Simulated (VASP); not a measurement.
Shape and ions are relaxed at each volume.

Here is the system:

Space group P6/mmm (No. 191); a = 3.0202 Å, b = 3.0202 Å, c = 3.3100 Å, α = 90.00°, β = 90.00°, γ = 120.00°

```
atom  site  symmetry       x       y       z
----  ----  --------  ------  ------  ------
Al      1a     6/mmm  0.0000  0.0000  0.0000
B       2d      -6m2  0.3333  0.6667  0.5000
```

Computed with revPBE GGA, VASP's PBE PAW potentials (set 64) (plane waves; VASP). Numerical set-up: 520 eV cut-off, 12×12×9 Γ-centred mesh, first-order Methfessel-Paxton smearing of 0.10 eV, potentials Al B.

Problem. Give the energy at these volumes per atom, relative to the lowest: 8.18, 8.44, 8.70, 8.96, 9.22 Å³.

Solution. 18.9, 4.5, 0.0, 3.2, 13.9 meV/atom. A third-order Birch-Murnaghan fit gives B0 = 166 GPa and B0′ = 4.2.

The compound is AlB2 in the AlB2 type structure. It was relaxed first.
